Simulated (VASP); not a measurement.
# Na3SBr (Pm-3m) in VASP: a series of runs

The runs below take Na3SBr through relaxation of cell and atoms, with PBEsol.

Everything below comes from runs of VASP 6.6.1. Logs are shortened: lines on timing, memory, paths and dates and some standing lists are left out, and cuts for length are marked.

## Step 1: The cell of the first run

Symmetry: Pm-3m, No. 221, cubic system. Conventional cell: a = 4.990 Å, b = 4.990 Å, c = 4.990 Å, α = 90.00°, β = 90.00°, γ = 90.00°. Within 4.6 Å of Br (site symmetry m-3m) lie 12 Na at 3.53 Å and 8 S at 4.32 Å. S (site symmetry m-3m) has 6 Na at 2.50 Å within 3.3 Å. Within 3.3 Å of Na (site symmetry 4/mmm) lie 2 S at 2.50 Å.

## Step 2: Relaxation of cell and atoms, PBEsol

Contents of INCAR:

```
PREC = Accurate ; ENCUT = 500
EDIFF = 1E-7 ; ISMEAR = 0
SIGMA = 0.02 ; LREAL = False
LASPH = True ; NELM = 120
ALGO = Normal ; ISIF = 3
LWAVE = False ; LCHARG = False
GGA = PS ; IBRION = 2
NSW = 60 ; EDIFFG = -0.01
GGA_COMPAT = False ; NELMIN = 4
```

Contents of KPOINTS:

```
Automatic mesh
0
Gamma
  3 3 3
```

Contents of POSCAR:

```
Na3SBr
1.0
    4.9900000000      0.0000000000      0.0000000000
    0.0000000000      4.9900000000      0.0000000000
    0.0000000000      0.0000000000      4.9900000000
Br S Na
1 1 3
Direct
    0.0000000000      0.0000000000      0.0000000000
    0.5000000000      0.5000000000      0.5000000000
    0.5000000000      0.5000000000      0.0000000000
    0.0000000000      0.5000000000      0.5000000000
    0.5000000000      0.0000000000      0.5000000000
```

Potentials or basis: VASP PAW PBE potentials, release 64 (Br, S, Na_pv).

The run is started by

```sh
> cat potpaw_PBE.64/Br/POTCAR potpaw_PBE.64/S/POTCAR potpaw_PBE.64/Na_pv/POTCAR > POTCAR
> mpirun -np 1 vasp_std > vasp.out
```

OUTCAR:

```text
PREC = Accurate
   ENCUT = 500
   EDIFF = 1E-7
   ISMEAR = 0
   LREAL = False
   LASPH = True
   NELM = 120
   ISIF = 3
   GGA = PS
   IBRION = 2
   NSW = 60
   EDIFFG = -0.01
   NELMIN = 4

 ion  position               nearest neighbor table
   1  0.000  0.000  0.000-
   2  0.500  0.500  0.500-   3 2.50   4 2.50   5 2.50   3 2.50   5 2.50   4 2.50
   3  0.500  0.500  0.000-   2 2.50   2 2.50
   4  0.000  0.500  0.500-   2 2.50   2 2.50
   5  0.500  0.000  0.500-   2 2.50   2 2.50

  LATTYP: Found a simple cubic cell.
 ALAT       =     4.9900000000

  Lattice vectors:

 A1 = (   4.9900000000,   0.0000000000,   0.0000000000)
 A2 = (   0.0000000000,   4.9900000000,   0.0000000000)
 A3 = (   0.0000000000,   0.0000000000,   4.9900000000)

Analysis of symmetry for initial positions (statically):
=====================================================================
 Subroutine PRICEL returns:
 Original cell was already a primitive cell.

 Routine SETGRP: Setting up the symmetry group for a
 simple cubic supercell.

 Subroutine GETGRP returns: Found 48 space group operations
 (whereof 48 operations were pure point group operations)
 out of a pool of 48 trial point group operations.

The static configuration has the point symmetry O_h .

Analysis of symmetry for dynamics (positions and initial velocities):
=====================================================================
 Subroutine PRICEL returns:
 Original cell was already a primitive cell.

 Routine SETGRP: Setting up the symmetry group for a
 simple cubic supercell.

 Subroutine GETGRP returns: Found 48 space group operations
 (whereof 48 operations were pure point group operations)
 out of a pool of 48 trial point group operations.

The dynamic configuration has the point symmetry O_h .

 Subroutine INISYM returns: Found 48 space group operations
 (whereof 48 operations are pure point group operations),
 and found     1 'primitive' translations

----------------------------------------------------------------------------------------

                                     Primitive cell

  volume of cell :     124.2515

  direct lattice vectors                    reciprocal lattice vectors
     4.990000000  0.000000000  0.000000000     0.200400802  0.000000000  0.000000000
     0.000000000  4.990000000  0.000000000     0.000000000  0.200400802  0.000000000
     0.000000000  0.000000000  4.990000000     0.000000000  0.000000000  0.200400802

  length of vectors
     4.990000000  4.990000000  4.990000000     0.200400802  0.200400802  0.200400802

  position of ions in fractional coordinates (direct lattice)
     0.000000000  0.000000000  0.000000000
     0.500000000  0.500000000  0.500000000
     0.500000000  0.500000000  0.000000000
     0.000000000  0.500000000  0.500000000
     0.500000000  0.000000000  0.500000000

  ion indices of the primitive-cell ions
   primitive index   ion index
                 1           1
                 2           2
                 3           3
                 4           4
                 5           5

----------------------------------------------------------------------------------------

 KPOINTS: Automatic mesh

Automatic generation of k-mesh.
 Grid dimensions read from file:
 generate k-points for:    3    3    3

 Generating k-lattice:

  Cartesian coordinates                     Fractional coordinates (reciprocal lattice)
     0.066800267  0.000000000  0.000000000     0.333333333  0.000000000  0.000000000
     0.000000000  0.066800267  0.000000000     0.000000000  0.333333333  0.000000000
     0.000000000  0.000000000  0.066800267     0.000000000  0.000000000  0.333333333

  Length of vectors
     0.066800267  0.066800267  0.066800267

  Shift w.r.t. Gamma in fractional coordinates (k-lattice)
     0.000000000  0.000000000  0.000000000

 Subroutine IBZKPT returns following result:
 ===========================================

 Found      4 irreducible k-points:

 Following reciprocal coordinates:
            Coordinates               Weight
  0.000000  0.000000  0.000000      1.000000
  0.333333  0.000000  0.000000      6.000000
  0.333333  0.333333  0.000000     12.000000
  0.333333  0.333333  0.333333      8.000000
   k-points           NKPTS =      4   k-points in BZ     NKDIM =      4   number of bands    NBANDS=     21
   number of dos      NEDOS =    301   number of ions     NIONS =      5
   total plane-waves  NPLWV =  46656
   dimension x,y,z NGX =    36 NGY =   36 NGZ =   36
   dimension x,y,z NGXF=    72 NGYF=   72 NGZF=   72
   ions per type =               1   1   3
   NGX,Y,Z   is equivalent  to a cutoff of  11.99, 11.99, 11.99 a.u.
   NGXF,Y,Z  is equivalent  to a cutoff of  23.99, 23.99, 23.99 a.u.
 SYSTEM =  unknown system
   PREC   = accura    normal or accurate (medium, high low for compatibility)
   ISTART =      0    job   : 0-new  1-cont  2-samecut
   ICHARG =      2    charge: 1-file 2-atom 10-const
   ISPIN  =      1    spin polarized calculation?
   LNONCOLLINEAR =      F non collinear calculations
   LSORBIT =      F    spin-orbit coupling
   LASPH  =      T    aspherical Exc in radial PAW
   ENCUT  =  500.0 eV  36.75 Ry    6.06 a.u.   9.10  9.10  9.10*2*pi/ulx,y,z
   NELM   =    120;   NELMIN=  4; NELMDL= -5     # of ELM steps
   EDIFF  = 0.1E-06   stopping-criterion for ELM
   LREAL  =      F    real-space projection
   EDIFFG = -.1E-01   stopping-criterion for IOM
   NSW    =     60    number of steps for IOM
   IBRION =      2    ionic relax: 0-MD 1-quasi-New 2-CG
   NFREE  =      1    steps in history (QN), initial steepest desc. (CG)
   ISIF   =      3    stress and relaxation
   ISYM   =      2    0-nonsym 1-usesym 2-fastsym
   POTIM  = 0.5000    time-step for ionic-motion
   TEBEG  =    0.0;   TEEND  =   0.0 temperature during run
   PSTRESS=    0.0 pullay stress
   NELECT =      34.0000    total number of electrons
   NUPDOWN=      -1.0000    fix difference up-down
   EMIN   =  10.00;   EMAX   =-10.00  energy-range for DOS
   EFERMI =   0.00;   METHOD = LEGACY
   ISMEAR =     0;   SIGMA  =   0.02  broadening in eV -4-tet -1-fermi 0-gaus
   EFERMI_NEDOS =   21; number of points for ismear=-14 and -15
   IALGO  =     38    algorithm
   IMIX   =      4    mixing-type and parameters
     AMIX     =   0.40;   BMIX     =  1.00
     AMIX_MAG =   1.60;   BMIX_MAG =  1.00
  volume/ion in A,a.u.               =      24.85       167.70
  Fermi-wavevector in a.u.,A,eV,Ry     =   1.062838  2.008473 15.369489  1.129626
  Thomas-Fermi vector in A             =   2.198303
   LORBIT       =      0    0 simple, 1 ext, 2 COOP (PROOUT), +10 PAW based schemes
   GGA     = PS    functional components
   LHFCALC =     F    Hartree Fock is set to
   AEXX    =    0.0000 exact exchange contribution
   IVDW    =     0    specifies the selected vdW correction
   LEPSILON=     F    determine dielectric tensor
   LRPA    =     F    only Hartree local field effects (RPA)
 conjugate gradient relaxation of ions
 non-spin polarized calculation
 Gauss-broadening in eV      SIGMA  =   0.02
  energy-cutoff  :      500.00
  volume of cell :      124.25
 maximum number of plane-waves:      3163
   NGX = 19   NGY = 19   NGZ = 19

--------------------------------------- Ionic step        1  -------------------------------------------

 number of electron      34.0000047 magnetization

 Free energy of the ion-electron system (eV)
  ---------------------------------------------------
  ext. energy  EPLUGINS =         0.00000000
  ---------------------------------------------------
  free energy    TOTEN  =       -15.99403404 eV

  energy without entropy =      -15.99403404  energy(sigma->0) =      -15.99403404

 E-fermi :   0.0985     XC(G=0):  -7.9200

 val. band max:       -0.0659940522   @ k =   0.0000   0.0000   0.0000
 cond. band min:       2.6008805187   @ k =   0.0000   0.0000   0.0000
 fundamental gap:      2.6668745709
 Fermi energy:         0.0985308176

 k-point     1 :       0.0000    0.0000    0.0000
  band No.  band energies     occupation
      1     -21.9428      2.00000
      2     -21.9428      2.00000
      3     -21.9428      2.00000
      4     -21.9261      2.00000
      5     -21.9261      2.00000
      6     -21.9261      2.00000
[... 13 lines left out ...]
     20       5.1183      0.00000
     21       8.0422      0.00000

 k-point     2 :       0.3333    0.0000    0.0000
  band No.  band energies     occupation
      1     -21.9377      2.00000
      2     -21.9376      2.00000
      3     -21.9376      2.00000
      4     -21.9283      2.00000
      5     -21.9283      2.00000
      6     -21.9266      2.00000
[... 161 lines left out ...]
 POSITION                                       TOTAL-FORCE (eV/Angst)
 -----------------------------------------------------------------------------------
      0.00000      0.00000      0.00000        -0.000000      0.000000      0.000000
      2.60812      2.60812      2.60812         0.000000      0.000000      0.000000
      2.60812      2.60812     -0.00000        -0.000000      0.000000      0.000000
      0.00000      2.60812      2.60812        -0.000000      0.000000      0.000000
      2.60812     -0.00000      2.60812         0.000000      0.000000      0.000000
 -----------------------------------------------------------------------------------
    total drift:                                0.000000      0.000000      0.000000

  FREE ENERGIE OF THE ION-ELECTRON SYSTEM (eV)
  ---------------------------------------------------
  free  energy   TOTEN  =       -16.1459275279 eV

  energy  without entropy=      -16.1459275279  energy(sigma->0) =      -16.14592753

--------------------------------------- Ionic step        4  -------------------------------------------

 number of electron      33.9999937 magnetization

 Free energy of the ion-electron system (eV)
  ---------------------------------------------------
  ext. energy  EPLUGINS =         0.00000000
  ---------------------------------------------------
  free energy    TOTEN  =       -16.14698982 eV

  energy without entropy =      -16.14698982  energy(sigma->0) =      -16.14698982

 E-fermi :  -0.4926     XC(G=0):  -7.4365

 val. band max:       -0.6696052252   @ k =   0.0000   0.0000   0.0000
 cond. band min:       1.8088314612   @ k =   0.0000   0.0000   0.0000
 fundamental gap:      2.4784366864
 Fermi energy:        -0.4926063736

 k-point     1 :       0.0000    0.0000    0.0000
  band No.  band energies     occupation
      1     -22.7304      2.00000
      2     -22.7304      2.00000
      3     -22.7304      2.00000
      4     -22.7228      2.00000
      5     -22.7228      2.00000
      6     -22.7228      2.00000
[... 13 lines left out ...]
     20       4.4753      0.00000
     21       7.3717      0.00000

 k-point     2 :       0.3333    0.0000    0.0000
  band No.  band energies     occupation
      1     -22.7288      2.00000
      2     -22.7280      2.00000
      3     -22.7280      2.00000
      4     -22.7240      2.00000
      5     -22.7240      2.00000
      6     -22.7229      2.00000
[... 74 lines left out ...]
 VOLUME and BASIS-vectors are now :
 -----------------------------------------------------------------------------
  energy-cutoff  :      500.00
  volume of cell :      140.56
      direct lattice vectors                 reciprocal lattice vectors
     5.199371558 -0.000000000 -0.000000000     0.192330936  0.000000000 -0.000000000
    -0.000000000  5.199371558  0.000000000     0.000000000  0.192330936 -0.000000000
     0.000000000  0.000000000  5.199371558     0.000000000  0.000000000  0.192330936

 POSITION                                       TOTAL-FORCE (eV/Angst)
 -----------------------------------------------------------------------------------
      0.00000      0.00000      0.00000        -0.000000      0.000000      0.000000
      2.59969      2.59969      2.59969        -0.000000      0.000000      0.000000
      2.59969      2.59969     -0.00000        -0.000000      0.000000      0.000000
      0.00000      2.59969      2.59969        -0.000000      0.000000      0.000000
      2.59969     -0.00000      2.59969         0.000000      0.000000      0.000000
 -----------------------------------------------------------------------------------
    total drift:                                0.000000      0.000000      0.000000

  FREE ENERGIE OF THE ION-ELECTRON SYSTEM (eV)
  ---------------------------------------------------
  free  energy   TOTEN  =       -16.1469898235 eV

  energy  without entropy=      -16.1469898235  energy(sigma->0) =      -16.14698982

 reached required accuracy - stopping structural energy minimisation
```

It took 52 s on 1 thread of Intel Xeon 8259CL, shared host; peak memory 0.21 GiB.

Results:

```yaml
Free_energy: -16.1470 eV
Relaxed_volume: 28.11 Å³/atom
Relaxed_cell: a = 5.199 Å, b = 5.199 Å, c = 5.199 Å, α = 90.00°, β = 90.00°, γ = 90.00°
Space_group_after_relaxing_to_0.1_Å: Pm-3m (No. 221)
Energy_gained_by_relaxing: 30.6 meV/atom
Ionic_steps: 4
Pressure_after_relaxing: 0.0 GPa
Band_gap_on_the_k_mesh: 2.48 eV
```

Step by step:
```
step  energy change (eV)  largest force (eV/Å)  pressure (GPa)  volume (Å³)
   1              0.0000                0.0000            3.38       124.25
   2             -0.1313                0.0000            1.12       133.91
   3             -0.1519                0.0000           -0.21       141.93
   4             -0.1530                0.0000           -0.03       140.56
```

Final structure:
```
Br S Na
1.0
     5.19937    0.00000    0.00000
     0.00000    5.19937    0.00000
     0.00000    0.00000    5.19937
Br S Na
1 1 3
Direct
  0.00000 0.00000 0.00000
  0.50000 0.50000 0.50000
  0.50000 0.50000 0.00000
  0.00000 0.50000 0.50000
  0.50000 0.00000 0.50000
```

Caveat: the PAW data sets were made with another functional, which shifts forces and pressure a little.

[end of part 1 of 2]
